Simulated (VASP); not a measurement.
# Sc on the Cu site in Cu, part 3 of 4

How easily does Sc on the Cu site form in Cu? The host is relaxed first, then a supercell is run with and without the defect.

VASP 6.6.1, plane waves and PAW; the level of theory is named at each step.

So far. Step 2 (Relaxing the host crystal): The run ended after 3 ionic steps, 0.008 eV below its first step, once forces and stress met EDIFFG = -0.02. Step 3 (The perfect supercell): The host is treated as a metal, as its relaxation found a gap under 0.3 eV or none, and only the neutral defect is run.

### Step 4. Reference Sc

This step: PBEsol; plane waves and PAW (Sc_sv) (VASP 6.6.1).

System of this step: Sc. The structure is hexagonal, space group P6_3/mmc (No. 194). Conventional cell: a = 3.310 Å, b = 3.310 Å, c = 5.276 Å, α = 90.00°, β = 90.00°, γ = 120.00°. Sc has 12 Sc at 3.26 to 3.31 Å nearest.

The reference for Sc is its crystal, relaxed at the cutoff of the large cell.

INCAR

```
SYSTEM = Sc
PREC = Normal
ENCUT = 300
EDIFF = 1E-05
NELM = 120
ISMEAR = 1
SIGMA = 0.1
LREAL = Auto
ALGO = Fast
GGA = PS
NBANDS = 17
LORBIT = 11
LWAVE = .FALSE.
LCHARG = .FALSE.
KPAR = 4
IBRION = 2
NSW = 25
ISIF = 3
EDIFFG = -0.02
POTIM = 0.4
```

POSCAR

```
Sc
1.0
    3.3100000000      0.0000000000      0.0000000000
   -1.6550000000      2.8665440865      0.0000000000
    0.0000000000      0.0000000000      5.2761400000
Sc
2
Direct
    0.0000000000      0.0000000000      0.0000000000
    0.3333333333      0.6666666667      0.5000000000
```

KPOINTS

```
Automatic mesh
0
Gamma
9 9 5
0 0 0
```

PAW data sets: Sc_sv (PBE family, release 64).

Launch:

```bash
> mpirun -np 4 vasp_std
```

Output:

```text
[banner, memory and clock lines left out]
running    4 mpi-ranks, on    1 nodes
 distrk:  each k-point on    1 cores,    4 groups
 distr:  one band on    1 cores,    1 groups

 POSCAR found type information on POSCAR Sc
 POSCAR found :  1 types and       2 ions
|                                                                             |
|               ----> ADVICE to this user running VASP <----                  |
|                                                                             |
|     You have a (more or less) 'small supercell' and for smaller cells       |
|     it is recommended to use the reciprocal-space projection scheme!        |
|     The real-space optimization is not efficient for small cells and it     |
|     is also less accurate ...                                               |
|     Therefore, set LREAL=.FALSE. in the INCAR file.                         |
|                                                                             |

 [... a notice as in an earlier step ...]

 LDA part: xc-table for (Slater+PW92), standard interpolation
 POSCAR, INCAR and KPOINTS ok, starting setup
 FFT: planning ... GRIDC
 FFT: planning ... GRID_SOFT
 FFT: planning ... GRID
 WAVECAR not read
 entering main loop
       N       E                     dE             d eps       ncg     rms          rms(c)
DAV:   1     0.189624715786E+03    0.18962E+03   -0.85084E+03  1328   0.906E+02
DAV:   2    -0.775627323522E+01   -0.19738E+03   -0.19582E+03  1424   0.486E+02
DAV:   3    -0.146672699520E+02   -0.69110E+01   -0.66492E+01  1997   0.858E+01
DAV:   4    -0.147877980456E+02   -0.12053E+00   -0.12026E+00  1714   0.110E+01
DAV:   5    -0.147900674635E+02   -0.22694E-02   -0.22690E-02  2096   0.135E+00    0.773E+00
RMM:   6    -0.132857468380E+02    0.15043E+01   -0.20847E+00  1265   0.189E+01    0.268E+00
RMM:   7    -0.132007137404E+02    0.85033E-01   -0.39355E+00  1394   0.147E+01    0.150E+00
RMM:   8    -0.131703506295E+02    0.30363E-01   -0.25250E-01  1294   0.576E+00    0.524E-01
RMM:   9    -0.131786474108E+02   -0.82968E-02   -0.14254E-01  1432   0.219E+00    0.138E-01
RMM:  10    -0.131803219458E+02   -0.16745E-02   -0.23821E-02  1436   0.890E-01    0.655E-02
RMM:  11    -0.131807389494E+02   -0.41700E-03   -0.56706E-03  1386   0.520E-01    0.297E-02
RMM:  12    -0.131808895400E+02   -0.15059E-03   -0.16332E-03  1503   0.249E-01    0.102E-02
RMM:  13    -0.131809402471E+02   -0.50707E-04   -0.50645E-04  1259   0.129E-01    0.110E-02
RMM:  14    -0.131809423657E+02   -0.21186E-05   -0.97569E-05  1050   0.688E-02
   1 F= -.13180942E+02 E0= -.13180158E+02  d E =-.131809E+02
 curvature:   0.00 expect dE= 0.000E+00 dE for cont linesearch  0.000E+00
 trial: gam= 0.00000 g(F)=  0.532E-46 g(S)=  0.626E-01 ort = 0.000E+00 (trialstep = 0.100E+01)
 search vector abs. value=  0.626E-01
 bond charge predicted
       N       E                     dE             d eps       ncg     rms          rms(c)
DAV:   1    -0.139630281921E+02   -0.78209E+00   -0.21928E+01  1520   0.653E+01    0.598E+00
RMM:   2    -0.132524968492E+02    0.71053E+00   -0.13412E+00  1305   0.162E+01    0.218E+00
RMM:   3    -0.132188614492E+02    0.33635E-01   -0.13677E+00  1375   0.109E+01    0.100E+00
RMM:   4    -0.132147632680E+02    0.40982E-02   -0.74886E-02  1394   0.368E+00    0.309E-01
RMM:   5    -0.132164703905E+02   -0.17071E-02   -0.30223E-02  1476   0.139E+00    0.588E-02
RMM:   6    -0.132170668203E+02   -0.59643E-03   -0.64683E-03  1516   0.645E-01    0.640E-02
RMM:   7    -0.132171489033E+02   -0.82083E-04   -0.89892E-04  1439   0.193E-01    0.313E-02
RMM:   8    -0.132171170300E+02    0.31873E-04   -0.24362E-04  1257   0.208E-01    0.769E-03
RMM:   9    -0.132171253294E+02   -0.82994E-05   -0.88692E-05  1034   0.769E-02
   2 F= -.13217125E+02 E0= -.13216501E+02  d E =-.361830E-01
[...]
3 F= -.13217481E+02 E0= -.13216903E+02  d E =-.365384E-01
[...]
4 F= -.13217490E+02 E0= -.13216904E+02  d E =-.365480E-01
[...]
5 F= -.13218730E+02 E0= -.13218251E+02  d E =-.123960E-02
 trial-energy change:   -0.001240  1 .order   -0.001224   -0.001570   -0.000878
 step:   2.3160(harm=  2.3160)  dis= 0.00000  next Energy=   -13.219271 (dE=-0.178E-02)
 bond charge predicted
       N       E                     dE             d eps       ncg     rms          rms(c)
DAV:   1    -0.132230671130E+02   -0.43425E-02   -0.46747E-01  1254   0.133E+01    0.485E-01
RMM:   2    -0.132204702842E+02    0.25968E-02   -0.22100E-02  1363   0.242E+00    0.276E-01
RMM:   3    -0.132192110398E+02    0.12592E-02   -0.86447E-03  1365   0.947E-01    0.539E-02
RMM:   4    -0.132192543678E+02   -0.43328E-04   -0.70180E-04  1487   0.335E-01    0.274E-02
RMM:   5    -0.132192632197E+02   -0.88519E-05   -0.11077E-04  1071   0.107E-01    0.121E-02
RMM:   6    -0.132192643325E+02   -0.11128E-05   -0.22409E-05   859   0.726E-02
   6 F= -.13219264E+02 E0= -.13218882E+02  d E =-.177400E-02
 curvature:  -1.18 expect dE=-0.800E-05 dE for cont linesearch -0.547E-05
 trial: gam= 0.00000 g(F)=  0.264E-46 g(S)=  0.681E-05 ort =-0.852E-04 (trialstep = 0.128E+01)
 search vector abs. value=  0.681E-05
 reached required accuracy - stopping structural energy minimisation
```

Elapsed: 5.4 s, on 4 MPI ranks of Intel Xeon 6975P-C (Granite Rapids), shared host; peak memory 0.47 GiB.

OUTCAR, selected parts (step 4):

```text
  LATTYP: Found a hexagonal cell.
 ALAT       =     3.3100000000
 C/A-ratio  =     1.5940000000

 Subroutine GETGRP returns: Found 24 space group operations
 (whereof 12 operations were pure point group operations)

The static configuration has the point symmetry D_3h.
 The point group associated with its full space group is D_6h.

 Found     36 irreducible k-points:

   k-points           NKPTS =     36   k-points in BZ     NKDIM =     36   number of bands    NBANDS=     17

   dimension x,y,z NGX =    14 NGY =   14 NGZ =   24
   dimension x,y,z NGXF=    28 NGYF=   28 NGZF=   48

   ENCUT  =  300.0 eV  22.05 Ry    4.70 a.u.   4.67  4.67  7.45*2*pi/ulx,y,z

   NELECT =      22.0000    total number of electrons

 E-fermi :   3.8721

 k-point     1 :       0.0000    0.0000    0.0000
  band No.  band energies     occupation
    ...
      6     -23.6958      2.00000
      7     -23.6958      2.00000
      8     -23.6623      2.00000
      9      -1.3633      2.00000
     10       2.1538      2.00000
     11       4.6239     -0.00000
     12       5.5053     -0.00000
     13       5.5053     -0.00000
     14       5.8041     -0.00000
     15       5.9932      0.00000
    ...

 k-point     2 :       0.1111    0.0000    0.0000
  band No.  band energies     occupation
    ...
      6     -23.7330      2.00000
      7     -23.7000      2.00000
      8     -23.6715      2.00000
      9      -1.0843      2.00000
     10       2.3811      2.00000
     11       4.3610     -0.00000
     12       5.0813     -0.00000
     13       5.7123     -0.00000
     14       5.8147     -0.00000
     15       6.0681      0.00000
    ...

  Total       -0.0010843     -0.0010843      0.0187190      0.0000000      0.0000000     -0.0000000
  in kB       -0.0370067     -0.0370067      0.6388956      0.0000000      0.0000000     -0.0000000
  external PRESSURE =       0.1882940 kB  Pullay stress =       0.0000000 kB

  energy-cutoff  :      300.00
  volume of cell :       46.94
      direct lattice vectors                 reciprocal lattice vectors
     3.267985993 -0.000000000 -0.000000000     0.305998864  0.176668526  0.000000000
    -1.633992997  2.830158889  0.000000000     0.000000000  0.353337052 -0.000000000
    -0.000000000  0.000000000  5.075413226     0.000000000  0.000000000  0.197028292

 POSITION                                       TOTAL-FORCE (eV/Angst)
 -----------------------------------------------------------------------------------
     -0.00000      0.00000      0.00000        -0.000000      0.000000     -0.000000
     -0.00000      1.88677      2.53771         0.000000     -0.000000      0.000000
 -----------------------------------------------------------------------------------
    total drift:                                0.000001     -0.000000     -0.000000

  FREE ENERGIE OF THE ION-ELECTRON SYSTEM (eV)
  ---------------------------------------------------
  free  energy   TOTEN  =       -13.2192643325 eV

  energy  without entropy=      -13.2181159059  energy(sigma->0) =      -13.21888152

 total charge
# of ion       s       p       d       tot
------------------------------------------
    1        2.286   6.111   1.035   9.432
    2        2.286   6.111   1.035   9.432
--------------------------------------------------
tot          4.573  12.222   2.070  18.865

[... 1 part as in an earlier step ...]

[... 7 further parts left out ...]
```

CONTCAR:

```
Sc
   1.00000000000000
     3.2679859931792468   -0.0000000000000000   -0.0000000000000000
    -1.6339929965896234    2.8301588892794811    0.0000000000000000
    -0.0000000000000000    0.0000000000000000    5.0754132257973179
  Sc
     2
Direct
     0.0000000000000000    0.0000000000000000    0.0000000000000000
     0.3333333332999970    0.6666666667000030    0.5000000000000000
```

The k-mesh is coarse for a metal. The run keeps the 24 symmetry operations of its start, so it cannot find a distortion of lower symmetry.

Relaxation path:

| step | energy less that of the first step (eV) | largest force (eV/Å) | pressure (GPa) | volume (Å³) |
| --- | --- | --- | --- | --- |
| 1 | 0.0000 | 0.0000 | -3.25 | 50.06 |
| 2 | -0.0362 | 0.0000 | -0.32 | 47.18 |
| 3 | -0.0365 | 0.0000 | 0.21 | 46.82 |
| 4 | -0.0365 | 0.0000 | 0.09 | 46.88 |
| 5 | -0.0378 | 0.0000 | 0.08 | 46.91 |
| 6 | -0.0383 | 0.0000 | 0.02 | 46.94 |

| conventional cell, symmetrised | before | after | change |
| --- | --- | --- | --- |
| a (Å) | 3.310 | 3.268 | -1.3 % |
| b (Å) | 3.310 | 3.268 | -1.3 % |
| c (Å) | 5.276 | 5.075 | -3.8 % |
| volume (Å³/atom) | 25.03 | 23.47 | -6.2 % |

Final coordinates:

```xyz
2
Lattice="3.2680 0.0000 0.0000 -1.6340 2.8302 0.0000 0.0000 0.0000 5.0754" Properties=species:S:1:pos:R:3 pbc="T T T"
Sc    0.0000    0.0000    0.0000
Sc    0.0000    1.8868    2.5377
```

This step gave:

```
electronic cycles       : 44
electrons               : 22
free energy (TOTEN)     : -13.22 eV
energy at zero smearing : -13.22 eV
Fermi energy            : 3.872 eV
```

The run ended after 6 ionic steps, 0.038 eV below its first step, once forces and stress met EDIFFG = -0.02.

Energy at zero smearing: -13.21888 eV.

[end of part 3 of 4]

[Lines on the potential files, build, host, timing and source positions are cut from VASP's logs without a mark.]

[Logs are printed without paths, hosts, clocks, repeated set-up lines and the standing remarks that a program may print on its own settings, such as how far it seeks lower states.]

[Hosts, paths, dates, database ids (printed as entryN), source tags and the programs' standing remarks are cut or masked in the printed files.]

[Runs that stopped without an error message from VASP are left out.]

[In band tables of VASP the shares of atoms and orbitals are scaled to a sum of 1 inside the atoms' spheres.]
